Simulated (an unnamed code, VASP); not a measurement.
## One calculation of ScSF, two programs

```
CELL_PARAMETERS angstrom
3.68665 0.00000 0.00000
-1.84332 3.19273 0.00000
0.00000 0.00000 3.61910
ATOMIC_POSITIONS crystal
Sc 0.66667 0.33333 0.96346
S 0.33333 0.66667 0.46354
F 0.00000 0.00000 0.96357
```

Alike in both runs: functional PBE; dispersion D3(BJ); k mesh 6 × 6 × 4; occupations gaussian, width 0.1 eV; no spin polarisation.

The unnamed code relaxed the structure, and its values are those at the end. VASP's run is a single point on that final structure, the one shown.

|  | VASP | unnamed code |
| --- | --- | --- |
| version | VASP 6.6.1 | unnamed code |
| potentials or method | VASP PAW PBE potentials, release 64 (Sc_sv, S, F) | scalar-relativistic, plane waves, PAW |
| plane-wave cutoff (eV) | 520 | 420 |
| valence electrons in the cell | 24 | 24 |

```tsv
	VASP	unnamed code	unnamed code less VASP
gap on the k mesh at the Fermi level (eV)	1.10	1.11	+0.007
least direct gap on the mesh (eV)	1.10	1.11	+0.007
pressure (GPa)	0.1	-0.2	-0.33
```

Caveats: the k mesh is coarse (spacing up to 0.43 Å⁻¹), so the values aren't converged.

Time and hardware:

|  | unnamed code | VASP |
| --- | --- | --- |
| wall time | 29 s | not given |
| run on | 1 thread | 1 core |
| processor | Arm Neoverse V2 | AMD EPYC 7R43 (Zen 3) |
| launch command | `dft run input.yaml --threads 1 --pin off --max-ram 2048MiB --backend cpu --events-out ev --progress --plain --runs-dir out` | `mpirun -np 1 vasp_std > vasp.out` |

Each run was timed once on a host shared with other jobs, which can slow it. The unnamed code's time covers its whole relaxation, of 14 steps. The unnamed code was a development build. These times show the scale of the cost.
